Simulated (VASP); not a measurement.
```xyz
2
Lattice="0.0000 2.1281 2.1281 2.1281 0.0000 2.1281 2.1281 2.1281 0.0000" Properties=species:S:1:pos:R:3 pbc="T T T"
Ti     0.0000     0.0000     0.0000
N      2.1281     2.1281     2.1281
```

These are PBE GGA with D4 dispersion, VASP's PBE PAW potentials (set 64) (plane waves; VASP) values and carry that method's errors. Settings: 520 eV cut-off, 15×15×15 Γ-centred mesh, first-order Methfessel-Paxton smearing of 0.10 eV, potentials Ti_sv N.

The job: TiN (rock salt), 2 atoms, PBE-D4, static run, 520 eV, 15×15×15 Γ-centred mesh. Roughly how much core time does it take on a busy server core?

About 60 core-seconds (one run on a shared machine, a rough figure). It had 120 irreducible k-points, 12 bands, up to 534 plane waves and 15 electronic steps.

The compound is TiN in the rock salt structure. This cell is one point of a volume scan, at 1.03 of the reference volume.
